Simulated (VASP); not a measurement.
# Si8BC8N in VASP: further runs, part 2 of 2

VASP 6.6.1. The steps go on from the part before.

**4. Molecular dynamics, PBE**

Contents of INCAR:

```
SYSTEM = Si8BC8N
PREC = Accurate ; ENCUT = 520
EDIFF = 1E-5 ; ISMEAR = -1
SIGMA = 0.3447 ; LREAL = Auto
LASPH = .TRUE. ; NELM = 80
ALGO = Normal ; ISIF = 2
LWAVE = .FALSE. ; LCHARG = .FALSE.
GGA = PE ; ISYM = 0
IBRION = 0 ; NSW = 40
POTIM = 1.5 ; TEBEG = 4000.0
TEEND = 4000.0 ; NELMIN = 4
RANDOM_SEED = 22106 0 0 ; MDALGO = 3
LANGEVIN_GAMMA = 30 30 30 30
```

Contents of KPOINTS:

```
Automatic mesh
0
Gamma
  1 1 1
  0.25 0.25 0.25
```

Contents of POSCAR:

```
Si8BC8N
1.0
    5.5858750000     -0.1133160000     -0.0411110000
   -0.1133160000      5.7189320000     -0.0113280000
   -0.0411110000     -0.0113280000      6.0730380000
Si C B N
8 8 1 1
Direct
    0.6221170868      0.8492141202      0.4960313237
    0.5011964438      0.0900818897      0.7985136598
    0.3053261649      0.2956076251      0.4718663985
    0.6614558530      0.4039713958      0.5927433825
    0.6414659293      0.5985284290      0.0566359343
    0.9390671017      0.7177041827      0.7753241888
    0.0596694182      0.8751324665      0.3373328443
    0.0943660616      0.3305644214      0.0608304127
    0.0235865299      0.2386700522      0.5597293716
    0.8531755571      0.0673204232      0.1393130205
    0.7079698765      0.2221311719      0.3001813191
    0.9689133887      0.6240663129      0.0705208875
    0.1416426010      0.2954084520      0.7510830127
    0.4167569978      0.3879060525      0.1629249592
    0.2807332289      0.8064064763      0.5042397652
    0.0114690068      0.4924486278      0.4571841856
    0.3643262214      0.8430990812      0.9747121364
    0.3622802788      0.6308954773      0.6362725956
```

Potentials or basis: VASP PAW PBE potentials, release 64 (Si, C, B, N).

Command:

```console
$ cat potpaw_PBE.64/Si/POTCAR potpaw_PBE.64/C/POTCAR potpaw_PBE.64/B/POTCAR potpaw_PBE.64/N/POTCAR > POTCAR
$ mpirun -np 1 vasp_std > vasp.out
```

OUTCAR:

```text
SYSTEM = Si8BC8N
   PREC = Accurate
   ENCUT = 520
   EDIFF = 1E-5
   ISMEAR = -1
   LREAL = Auto
   LASPH = .TRUE.
   NELM = 80
   ISIF = 2
   GGA = PE
   ISYM = 0
   IBRION = 0
   NSW = 40
   POTIM = 1.5
   TEBEG = 4000.0
   NELMIN = 4

 ion  position               nearest neighbor table
   1  0.622  0.849  0.496-  15 1.91  18 2.07   2 2.41  11 2.48   6 2.57   4 2.63   7 2.64   5 3.03

   2  0.501  0.090  0.799-  17 1.92   4 2.35  13 2.38   1 2.41   3 2.56
   3  0.305  0.296  0.472-   9 1.69  13 1.94  16 2.03  14 2.05  18 2.17   4 2.18  11 2.54   2 2.56
                             8 2.76   7 2.83
   4  0.661  0.404  0.593-  11 2.08  16 2.17  18 2.18   3 2.18   9 2.28   2 2.35   6 2.56   1 2.63
                             5 3.03
   5  0.641  0.599  0.057-  12 1.83  14 1.83  17 2.18   6 2.48   8 3.01   1 3.03   4 3.03
   6  0.939  0.718  0.775-  12 1.88  16 2.37   5 2.48   4 2.56   1 2.57  15 2.57   7 2.89   8 2.97

[... 357 lines left out ...]
 number of electron      71.9999999 magnetization

------------------------ aborting loop because EDIFF is reached ----------------------------------------
[... 119 lines left out ...]
--------------------------------------- Ionic step       40  -------------------------------------------

 number of electron      72.0000000 magnetization

 Free energy of the ion-electron system (eV)
  ---------------------------------------------------
  ext. energy  EPLUGINS =         0.00000000
  ---------------------------------------------------
  free energy    TOTEN  =      -109.30839519 eV

  energy without entropy =     -107.19252774  energy(sigma->0) =     -108.25046146

 E-fermi :   8.4240     XC(G=0): -11.1756

 val. band max:        8.2198177078   @ k =   0.2500   0.2500   0.2500
 cond. band min:       8.4966514450   @ k =   0.2500   0.2500   0.2500
 fundamental gap:      0.2768337371
 Fermi energy:         8.4239938720

 k-point     1 :       0.2500    0.2500    0.2500
  band No.  band energies     occupation
      1     -10.4667      2.00000
      2      -8.7452      2.00000
      3      -7.1808      2.00000
      4      -5.6876      2.00000
      5      -4.7710      2.00000
      6      -4.6738      2.00000
[... 89 lines left out ...]
  ENERGY OF THE ELECTRON-ION-THERMOSTAT SYSTEM (eV)
  ---------------------------------------------------
% ion-electron   TOTEN  =      -109.308395  see above
  kinetic energy EKIN   =        11.327790
  kin. lattice  EKIN_LAT=         0.000000  (temperature 4868.62 K)
  nose potential ES     =         0.000000
  nose kinetic   EPS    =         0.000000
  ---------------------------------------------------
  total energy   ETOTAL =       -97.980605 eV
```

CONTCAR:

```text
Si8BC8N
   1.00000000000000
     5.5858749999999997   -0.1133160000000000   -0.0411110000000000
    -0.1133160000000000    5.7189319999999997   -0.0113280000000000
    -0.0411110000000000   -0.0113280000000000    6.0730380000000004
  Si              C               B               N
     8     8     1     1
Direct
     0.6297801185838624    0.9962942135113534    0.4842950974777140
     0.4160322308307947    0.1796123347758992    0.8229479276095908
     0.2246010846956037    0.3555111577953303    0.4405056541201048
     0.7108001315712996    0.4708318106475190    0.6424435946494756
     0.6368811468823193    0.7026113281519105    0.1222198502694235
     0.9325249818879544    0.8993136310720365    0.7585965403436438
[... 10 lines left out ...]
     0.4433663710311737    0.7075562199391777    0.8393025104324340
     0.3748452194391020    0.5620246207042466    0.5664897675646438

 -0.18529723E-01  0.85645718E-02  0.46668636E-02
 -0.42349309E-02  0.48060011E-02 -0.80048149E-02
 -0.88554526E-02  0.30258011E-01 -0.19990962E-02
  0.25237502E-01 -0.35111607E-02  0.11747771E-01
  0.10676145E-01 -0.10046242E-01 -0.68219936E-02
  0.46170691E-02  0.25507602E-01 -0.10120705E-01
[... 10 lines left out ...]
 -0.11902348E-01  0.32230930E-01 -0.90439706E-02
 -0.10591357E-01 -0.24534886E-01 -0.16466519E-01

           1
   1.50000000000000
  0.10000000E+01  0.00000000E+00  0.00000000E+00  0.00000000E+00
  0.62485615E+00  0.99844525E+00  0.48541846E+00
  0.41490545E+00  0.18084663E+00  0.82096547E+00
  0.22237954E+00  0.36340244E+00  0.44001157E+00
  0.71758312E+00  0.47005111E+00  0.64538968E+00
  0.63968337E+00  0.70002855E+00  0.12054902E+00
  0.93388275E+00  0.90602593E+00  0.75611851E+00
[... 46 lines left out ...]
  0.00000000E+00  0.00000000E+00  0.00000000E+00
  0.00000000E+00  0.00000000E+00  0.00000000E+00
```

Run time: 13 min. Hardware: 1 thread of Oxide Virtual Turin-like, shared host; peak memory 0.3 GiB.

Caveat: the k points lie up to 1.13 Å⁻¹ apart, too coarse for converged energies, forces and pressures; so wide a smearing shifts energies and pressures.

**5. Summary**

```tsv
task	cell	k mesh	smearing	gap on the mesh (eV)	pressure (GPa)	largest force (eV/Å)
single point	a = 5.587, b = 5.720, c = 6.073 Å, angles 90.2, 90.8, 92.3°, 18 atoms, atomic positions A	4 × 4 × 4	fermi-dirac 0.2482 eV	none	19.9	8.17
single point	a = 5.956, b = 5.382, c = 6.450 Å, angles 84.6, 91.5, 95.4°, 18 atoms, atomic positions B	3 × 2 × 2, shifted	gaussian 0.1 eV	0.15	0.0	0.04
molecular dynamics	a = 5.587, b = 5.720, c = 6.073 Å, angles 90.2, 90.8, 92.3°, 18 atoms, atomic positions C	1 × 1 × 1, shifted	fermi-dirac 0.3447 eV	-	-	-
```

Alike in all rows: level PBE; potentials or basis VASP PAW PBE potentials, release 64 (Si, C, B, N); no spin polarisation; cutoff (eV) 520.

Caveats: some runs use coarse meshes; the atoms stand as in a frame of molecular dynamics (at least some runs); semilocal functionals underestimate gaps, and a narrow one can read as zero (at least some runs); so wide a smearing shifts energies and pressures (at least some runs).

Absolute energies hang on the potentials; compare differences alone.

The gap in the log of VASP goes by the Fermi energy; the results here count the filled bands.